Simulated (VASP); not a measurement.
# MgCdS2 in VASP: a series of runs

Runs on MgCdS2. Level: r2SCAN. Tasks: single point.

Everything below comes from runs of VASP 6.6.1. Logs are shortened: lines on timing, memory, paths and dates and some standing lists are left out, and cuts for length are marked.

### Step 1. The cell of the first run

Symmetry: P4/mmm, No. 123, tetragonal system. Conventional cell: a = 3.783 Å, b = 3.783 Å, c = 5.380 Å, α = 90.00°, β = 90.00°, γ = 90.00°. Within 3.5 Å of Mg (site symmetry 4/mmm) lie 6 S at 2.67 to 2.69 Å. S (site symmetry 4/mmm) has 4 Cd at 2.67 Å and 2 Mg at 2.69 Å within 3.5 Å. Within 3.5 Å of S (site symmetry 4/mmm) lie 4 Mg at 2.67 Å and 2 Cd at 2.69 Å. Cd (site symmetry 4/mmm) has 6 S at 2.67 to 2.69 Å within 3.5 Å.

### Step 2. Single point, r2SCAN (uniaxial z strain +0.5%)

Contents of POSCAR:

```
MgCdS2
1.0
    3.7830142671      0.0000000000      0.0000000000
    0.0000000000      3.7830142671      0.0000000000
    0.0000000000      0.0000000000      5.3802796727
Mg S Cd
1 2 1
Direct
    0.0000000000      0.0000000000      0.0000000000
    0.0000000000      0.0000000000      0.5000000000
    0.5000000000      0.5000000000      0.0000000000
    0.5000000000      0.5000000000      0.5000000000
```

Contents of INCAR.step1:

```
SYSTEM = MgCdS2
  ALGO = Normal
  EDIFF = 1E-4
  ENCUT = 520
  GGA = PE
  ISMEAR = 0
  LASPH = .TRUE.
  LCHARG = .FALSE.
  LREAL = .FALSE.
  LWAVE = .TRUE.
  NBANDS = 21
  NELM = 100
  PREC = Accurate
  SIGMA = 0.01
```

Contents of INCAR.step2:

```
SYSTEM = MgCdS2
  ALGO = Normal
  EDIFF = 1E-7
  ENCUT = 520
  ISIF = 2
  ISMEAR = 0
  ISTART = 1
  LASPH = .TRUE.
  LCHARG = .FALSE.
  LMIXTAU = .TRUE.
  LREAL = .FALSE.
  LWAVE = .FALSE.
  METAGGA = R2SCAN
  NBANDS = 21
  NELM = 100
  PREC = Accurate
  SIGMA = 0.01
```

Contents of KPOINTS:

```
k-points
0
G
  8 8 6
  0 0 0
```

Potentials or basis: VASP PAW PBE potentials, release 64 (Mg, S, Cd).

Launch:

```sh
> cat potpaw_PBE.64/Mg/POTCAR potpaw_PBE.64/S/POTCAR potpaw_PBE.64/Cd/POTCAR > POTCAR
> cp INCAR.step1 INCAR
> mpirun -np 1 vasp_std > vasp.out
> cp INCAR.step2 INCAR
> mpirun -np 1 vasp_std > vasp.out
```

OUTCAR:

```text
SYSTEM = MgCdS2
   EDIFF = 1E-7
   ENCUT = 520
   ISIF = 2
   ISMEAR = 0
   ISTART = 1
   LASPH = .TRUE.
   LREAL = .FALSE.
   METAGGA = R2SCAN
   NELM = 100
   PREC = Accurate

 ion  position               nearest neighbor table
   1  0.000  0.000  0.000-   3 2.67   3 2.67   3 2.67   3 2.67   2 2.69   2 2.69
   2  0.000  0.000  0.500-   4 2.67   4 2.67   4 2.67   4 2.67   1 2.69   1 2.69
   3  0.500  0.500  0.000-   1 2.67   1 2.67   1 2.67   1 2.67   4 2.69   4 2.69
   4  0.500  0.500  0.500-   2 2.67   2 2.67   2 2.67   2 2.67   3 2.69   3 2.69

  LATTYP: Found a simple tetragonal cell.
 ALAT       =     3.7830142671
 C/A-ratio  =     1.4222202965

  Lattice vectors:

 A1 = (   3.7830142671,   0.0000000000,   0.0000000000)
 A2 = (   0.0000000000,   3.7830142671,   0.0000000000)
 A3 = (   0.0000000000,   0.0000000000,   5.3802796727)

Analysis of symmetry for initial positions (statically):
=====================================================================
 Subroutine PRICEL returns:
 Original cell was already a primitive cell.

 Routine SETGRP: Setting up the symmetry group for a
 simple tetragonal supercell.

 Subroutine GETGRP returns: Found 16 space group operations
 (whereof 16 operations were pure point group operations)
 out of a pool of 16 trial point group operations.

The static configuration has the point symmetry D_4h.

Analysis of symmetry for dynamics (positions and initial velocities):
=====================================================================
 Subroutine PRICEL returns:
 Original cell was already a primitive cell.

 Routine SETGRP: Setting up the symmetry group for a
 simple tetragonal supercell.

 Subroutine GETGRP returns: Found 16 space group operations
 (whereof 16 operations were pure point group operations)
 out of a pool of 16 trial point group operations.

The dynamic configuration has the point symmetry D_4h.

 Subroutine INISYM returns: Found 16 space group operations
 (whereof 16 operations are pure point group operations),
 and found     1 'primitive' translations

----------------------------------------------------------------------------------------

                                     Primitive cell

  volume of cell :      76.9982

  direct lattice vectors                    reciprocal lattice vectors
     3.783014267  0.000000000  0.000000000     0.264339474  0.000000000  0.000000000
     0.000000000  3.783014267  0.000000000     0.000000000  0.264339474  0.000000000
     0.000000000  0.000000000  5.380279673     0.000000000  0.000000000  0.185863944

  length of vectors
     3.783014267  3.783014267  5.380279673     0.264339474  0.264339474  0.185863944

  position of ions in fractional coordinates (direct lattice)
     0.000000000  0.000000000  0.000000000
     0.000000000  0.000000000  0.500000000
     0.500000000  0.500000000  0.000000000
     0.500000000  0.500000000  0.500000000

  ion indices of the primitive-cell ions
   primitive index   ion index
                 1           1
                 2           2
                 3           3
                 4           4

----------------------------------------------------------------------------------------

 KPOINTS: k-points

Automatic generation of k-mesh.
 Grid dimensions read from file:
 generate k-points for:    8    8    6

 Generating k-lattice:

  Cartesian coordinates                     Fractional coordinates (reciprocal lattice)
     0.033042434  0.000000000  0.000000000     0.125000000  0.000000000  0.000000000
     0.000000000  0.033042434  0.000000000     0.000000000  0.125000000  0.000000000
     0.000000000  0.000000000  0.030977324     0.000000000  0.000000000  0.166666667

  Length of vectors
     0.033042434  0.033042434  0.030977324

  Shift w.r.t. Gamma in fractional coordinates (k-lattice)
     0.000000000  0.000000000  0.000000000

 Subroutine IBZKPT returns following result:
 ===========================================

 Found     60 irreducible k-points:

 Following reciprocal coordinates:
            Coordinates               Weight
  0.000000  0.000000  0.000000      1.000000
  0.125000  0.000000  0.000000      4.000000
  0.250000  0.000000  0.000000      4.000000
  0.375000  0.000000  0.000000      4.000000
  0.500000  0.000000  0.000000      2.000000
  0.125000  0.125000  0.000000      4.000000
[... 16 lines left out ...]
  0.375000  0.125000  0.166667     16.000000
  0.500000  0.125000  0.166667      8.000000
 [... further k-points ...]
   k-points           NKPTS =     60   k-points in BZ     NKDIM =     60   number of bands    NBANDS=     21
   number of dos      NEDOS =    301   number of ions     NIONS =      4
   total plane-waves  NPLWV =  31360
   dimension x,y,z NGX =    28 NGY =   28 NGZ =   40
   dimension x,y,z NGXF=    56 NGYF=   56 NGZF=   80
   ions per type =               1   2   1
   NGX,Y,Z   is equivalent  to a cutoff of  12.30, 12.30, 12.36 a.u.
   NGXF,Y,Z  is equivalent  to a cutoff of  24.61, 24.61, 24.72 a.u.
 SYSTEM =  MgCdS2
   PREC   = accura    normal or accurate (medium, high low for compatibility)
   ISTART =      1    job   : 0-new  1-cont  2-samecut
   ICHARG =      0    charge: 1-file 2-atom 10-const
   ISPIN  =      1    spin polarized calculation?
   LNONCOLLINEAR =      F non collinear calculations
   LSORBIT =      F    spin-orbit coupling
   LASPH  =      T    aspherical Exc in radial PAW
   ENCUT  =  520.0 eV  38.22 Ry    6.18 a.u.   7.03  7.03 10.00*2*pi/ulx,y,z
   NELM   =    100;   NELMIN=  2; NELMDL=  0     # of ELM steps
   EDIFF  = 0.1E-06   stopping-criterion for ELM
   LREAL  =      F    real-space projection
   EDIFFG = 0.1E-05   stopping-criterion for IOM
   NSW    =      0    number of steps for IOM
   IBRION =     -1    ionic relax: 0-MD 1-quasi-New 2-CG
   NFREE  =      0    steps in history (QN), initial steepest desc. (CG)
   ISIF   =      2    stress and relaxation
   ISYM   =      2    0-nonsym 1-usesym 2-fastsym
   POTIM  = 0.5000    time-step for ionic-motion
   TEBEG  =    0.0;   TEEND  =   0.0 temperature during run
   PSTRESS=    0.0 pullay stress
   NELECT =      26.0000    total number of electrons
   NUPDOWN=      -1.0000    fix difference up-down
   EMIN   =  10.00;   EMAX   =-10.00  energy-range for DOS
   EFERMI =   0.00;   METHOD = LEGACY
   ISMEAR =     0;   SIGMA  =   0.01  broadening in eV -4-tet -1-fermi 0-gaus
   EFERMI_NEDOS =   21; number of points for ismear=-14 and -15
   IALGO  =     38    algorithm
   IMIX   =      4    mixing-type and parameters
     AMIX     =   0.40;   BMIX     =  1.00
     AMIX_MAG =   1.60;   BMIX_MAG =  1.00
  volume/ion in A,a.u.               =      19.25       129.90
  Fermi-wavevector in a.u.,A,eV,Ry     =   1.140002  2.154292 17.682199  1.299605
  Thomas-Fermi vector in A             =   2.276705
   LORBIT       =      0    0 simple, 1 ext, 2 COOP (PROOUT), +10 PAW based schemes
   METAGGA = R2SCAN    functional components
   LHFCALC =     F    Hartree Fock is set to
   AEXX    =    0.0000 exact exchange contribution
   IVDW    =     0    specifies the selected vdW correction
   LEPSILON=     F    determine dielectric tensor
   LRPA    =     F    only Hartree local field effects (RPA)
 non-spin polarized calculation
 Gauss-broadening in eV      SIGMA  =   0.01
  energy-cutoff  :      520.00
  volume of cell :       77.00
 maximum number of plane-waves:      2112
   NGX = 15   NGY = 15   NGZ = 21

 number of electron      25.9999985 magnetization

 Free energy of the ion-electron system (eV)
  ---------------------------------------------------
  ext. energy  EPLUGINS =         0.00000000
  ---------------------------------------------------
  free energy    TOTEN  =       -44.90743635 eV

  energy without entropy =      -44.90743635  energy(sigma->0) =      -44.90743635

 E-fermi :   3.4649     XC(G=0): -10.4924

 val. band max:        3.3412828754   @ k =   0.5000   0.0000   0.5000
 cond. band min:       4.0636924750   @ k =   0.5000   0.5000   0.0000
 fundamental gap:      0.7224095995
 Fermi energy:         3.4648738662

 k-point     1 :       0.0000    0.0000    0.0000
  band No.  band energies     occupation
      1     -10.2084      2.00000
      2      -9.0209      2.00000
      3      -4.7373      2.00000
      4      -4.5815      2.00000
      5      -4.4820      2.00000
      6      -4.4820      2.00000
[... 13 lines left out ...]
     20      14.2888      0.00000
     21      14.6362      0.00000

 k-point     2 :       0.1250    0.0000    0.0000
  band No.  band energies     occupation
      1     -10.1104      2.00000
      2      -8.9891      2.00000
      3      -4.7222      2.00000
      4      -4.6438      2.00000
      5      -4.5138      2.00000
      6      -4.4794      2.00000
[... 13 lines left out ...]
     20      13.1578      0.00000
     21      14.1254      0.00000

 k-point     3 :       0.2500    0.0000    0.0000
  band No.  band energies     occupation
      1      -9.8392      2.00000
      2      -8.9287      2.00000
      3      -4.7849      2.00000
      4      -4.7187      2.00000
      5      -4.5854      2.00000
      6      -4.4730      2.00000
[... 13 lines left out ...]
     20      12.6103      0.00000
     21      12.9865      0.00000

 k-point     4 :       0.3750    0.0000    0.0000
  band No.  band energies     occupation
      1      -9.4696      2.00000
      2      -8.9365      2.00000
      3      -4.9147      2.00000
      4      -4.8221      2.00000
      5      -4.6510      2.00000
      6      -4.4666      2.00000
[... 13 lines left out ...]
     20      11.6380      0.00000
     21      12.0020      0.00000

 k-point     5 :       0.5000    0.0000    0.0000
  band No.  band energies     occupation
      1      -9.1740      2.00000
      2      -9.0722      2.00000
      3      -4.9656      2.00000
      4      -4.9104      2.00000
      5      -4.6766      2.00000
      6      -4.4640      2.00000
[... 13 lines left out ...]
     20      11.0292      0.00000
     21      11.4461      0.00000

 k-point     6 :       0.1250    0.1250    0.0000
  band No.  band energies     occupation
      1     -10.0186      2.00000
      2      -8.9621      2.00000
      3      -4.7109      2.00000
      4      -4.6999      2.00000
      5      -4.5216      2.00000
      6      -4.4964      2.00000
[... 13 lines left out ...]
     20      12.5435      0.00000
     21      13.2742      0.00000

 k-point     7 :       0.2500    0.1250    0.0000
  band No.  band energies     occupation
      1      -9.7655      2.00000
      2      -8.9141      2.00000
      3      -4.8361      2.00000
      4      -4.6613      2.00000
      5      -4.5797      2.00000
      6      -4.4941      2.00000
[... 13 lines left out ...]
     20      12.2695      0.00000
     21      12.7100      0.00000
[... 291 lines left out ...]
      1      -9.1230      2.00000
      2      -9.0599      2.00000
      3      -4.9653      2.00000
      4      -4.9252      2.00000
      5      -4.7032      2.00000
      6      -4.4696      2.00000
[... 13 lines left out ...]
     20      11.6262      0.00000
     21      12.3030      0.00000

 k-point    21 :       0.1250    0.1250    0.1667
  band No.  band energies     occupation
      1      -9.9414      2.00000
      2      -9.0096      2.00000
      3      -4.7151      2.00000
      4      -4.6993      2.00000
      5      -4.5329      2.00000
      6      -4.5037      2.00000
[... 13 lines left out ...]
     20      12.3683      0.00000
     21      12.6254      0.00000

 k-point    22 :       0.2500    0.1250    0.1667
  band No.  band energies     occupation
      1      -9.6951      2.00000
      2      -8.9434      2.00000
      3      -4.8425      2.00000
      4      -4.6613      2.00000
      5      -4.5948      2.00000
      6      -4.5017      2.00000
[... 13 lines left out ...]
     20      12.1102      0.00000
     21      12.7560      0.00000

 k-point    23 :       0.3750    0.1250    0.1667
  band No.  band energies     occupation
      1      -9.3665      2.00000
      2      -8.9344      2.00000
      3      -4.9058      2.00000
      4      -4.7046      2.00000
      5      -4.6601      2.00000
      6      -4.4927      2.00000
[... 13 lines left out ...]
     20      11.8036      0.00000
     21      12.1626      0.00000

 k-point    24 :       0.5000    0.1250    0.1667
  band No.  band energies     occupation
      1      -9.0764      2.00000
      2      -9.0762      2.00000
      3      -4.8495      2.00000
      4      -4.8333      2.00000
      5      -4.6868      2.00000
      6      -4.4887      2.00000
[... 13 lines left out ...]
     20      11.9506      0.00000
     21      11.9832      0.00000

 [... further k-points ...]
[... 5 lines left out ...]
  --------------------------------------------------------------------------------------
  -------------------------------------------------------------------------------------
  Total       -0.1053869     -0.1053869     -0.3008388      0.0000000      0.0000000      0.0000000
  in kB       -2.1928871     -2.1928871     -6.2598461      0.0000000      0.0000000      0.0000000
  external PRESSURE =      -3.5485401 kB  Pullay stress =       0.0000000 kB

 VOLUME and BASIS-vectors are now :
 -----------------------------------------------------------------------------
  energy-cutoff  :      520.00
  volume of cell :       77.00
      direct lattice vectors                 reciprocal lattice vectors
     3.783014267  0.000000000  0.000000000     0.264339474  0.000000000  0.000000000
     0.000000000  3.783014267  0.000000000     0.000000000  0.264339474  0.000000000
     0.000000000  0.000000000  5.380279673     0.000000000  0.000000000  0.185863944

 POSITION                                       TOTAL-FORCE (eV/Angst)
 -----------------------------------------------------------------------------------
      0.00000      0.00000      0.00000         0.000000      0.000000      0.000000
      0.00000      0.00000      2.69014         0.000000      0.000000      0.000000
      1.89151      1.89151      0.00000         0.000000      0.000000      0.000000
      1.89151      1.89151      2.69014         0.000000      0.000000      0.000000
 -----------------------------------------------------------------------------------
    total drift:                                0.000000      0.000000      0.000000

  FREE ENERGIE OF THE ION-ELECTRON SYSTEM (eV)
  ---------------------------------------------------
  free  energy   TOTEN  =       -44.9074363520 eV

  energy  without entropy=      -44.9074363520  energy(sigma->0) =      -44.90743635
```

Run time: 2.3 min. Hardware: 1 thread of Intel Xeon Platinum 8488C (Sapphire Rapids), shared host; peak memory 0.25 GiB.

What came out:

```yaml
Free_energy: -44.9074 eV
Pressure: -0.4 GPa
Band_gap_on_the_k_mesh: 0.72 eV (least direct gap 1.98 eV)
```

Caveat: the cell differs from its parent crystal (uniaxial z strain +0.5%); the PAW data sets were made with another functional, which shifts forces and pressure a little. A k mesh can miss the band edges.

### Step 3. Single point, r2SCAN (uniaxial x strain -4.2%)

Changes to POSCAR since step 2:

```diff
@@ -2,5 +2,5 @@
 1.0
-    3.7830142671      0.0000000000      0.0000000000
+    3.6252625722      0.0000000000      0.0000000000
     0.0000000000      3.7830142671      0.0000000000
-    0.0000000000      0.0000000000      5.3802796727
+    0.0000000000      0.0000000000      5.3524469486
 Mg S Cd
```

Contents of INCAR.step1:

```
  PREC = Accurate
  ENCUT = 520
  ISMEAR = -1
  SIGMA = 0.02
  LREAL = F
  LASPH = T
  NELM = 100
  NBANDS = 21
  GGA = PE
  ALGO = Normal
  EDIFF = 1E-4
  LWAVE = T
  LCHARG = F
```

Contents of INCAR.step2:

```
  PREC = Accurate
  ENCUT = 520
  EDIFF = 1E-6
  ISMEAR = -1
  SIGMA = 0.02
  LREAL = F
  LASPH = T
  NELM = 100
  ALGO = Normal
  ISIF = 2
  LWAVE = F
  LCHARG = F
  METAGGA = R2SCAN
  LMIXTAU = T
  NBANDS = 21
  ISTART = 1
```

Contents of KPOINTS:

```
regular mesh
0
Gamma
  8 8 6
```

Potentials or basis: VASP PAW PBE potentials, release 64 (Mg, S, Cd).

Launch:

```sh
> cat potpaw_PBE.64/Mg/POTCAR potpaw_PBE.64/S/POTCAR potpaw_PBE.64/Cd/POTCAR > POTCAR
> cp INCAR.step1 INCAR
> mpirun -np 1 vasp_std > vasp.out
> cp INCAR.step2 INCAR
> mpirun -np 1 vasp_std > vasp.out
```

It took 3.8 min on 1 thread of Intel Xeon Platinum 8488C (Sapphire Rapids), shared host; peak memory 0.3 GiB.

Results (log left out):

```
Free energy            : -44.8410 eV
Pressure               : 4.0 GPa
Band gap on the k mesh : 0.58 eV (least direct gap 2.00 eV)
```

Stress tensor (GPa, compression positive):
```
6.93 0.00 0.00
0.00 2.69 0.00
0.00 0.00 2.28
```

Levels at points of the mesh, in eV from the valence-band top:
```
           k point  band 9  band 10  band 11  band 12  band 13  band 14  band 15  band 16  band 17  band 18
(0.00, 0.00, 0.00)   -2.83    -2.28    -1.20    -0.91    -0.79     1.21     3.08     5.04     8.32     8.88
(0.50, 0.00, 0.00)   -4.35    -3.15    -2.60    -1.63    -0.20     4.92     5.06     6.71     7.11     7.12
(0.00, 0.50, 0.00)   -4.51    -3.27    -2.70    -1.26    -0.03     5.47     5.57     6.88     7.19     7.36
(0.50, 0.50, 0.00)   -5.04    -2.74    -2.73    -2.59    -2.49     0.58     2.46     5.07     5.14    11.46
(0.00, 0.00, 0.50)   -2.77    -2.23    -1.86    -1.73    -1.38     3.68     4.48     5.49     7.35     7.62
(0.50, 0.00, 0.50)   -4.98    -1.45    -1.44    -0.18    -0.17     3.86     3.99     6.14     6.29     6.30
(0.00, 0.50, 0.50)   -5.10    -1.42    -1.09    -0.15     0.00     4.17     4.20     6.39     6.45     6.77
(0.50, 0.50, 0.50)   -4.22    -3.79    -3.74    -3.16    -3.04     3.94     4.74     7.33     7.42     7.48
```

Caveat: the cell differs from its parent crystal (uniaxial x strain -4.2%); the PAW data sets were made with another functional, which shifts forces and pressure a little. A k mesh can miss the band edges.
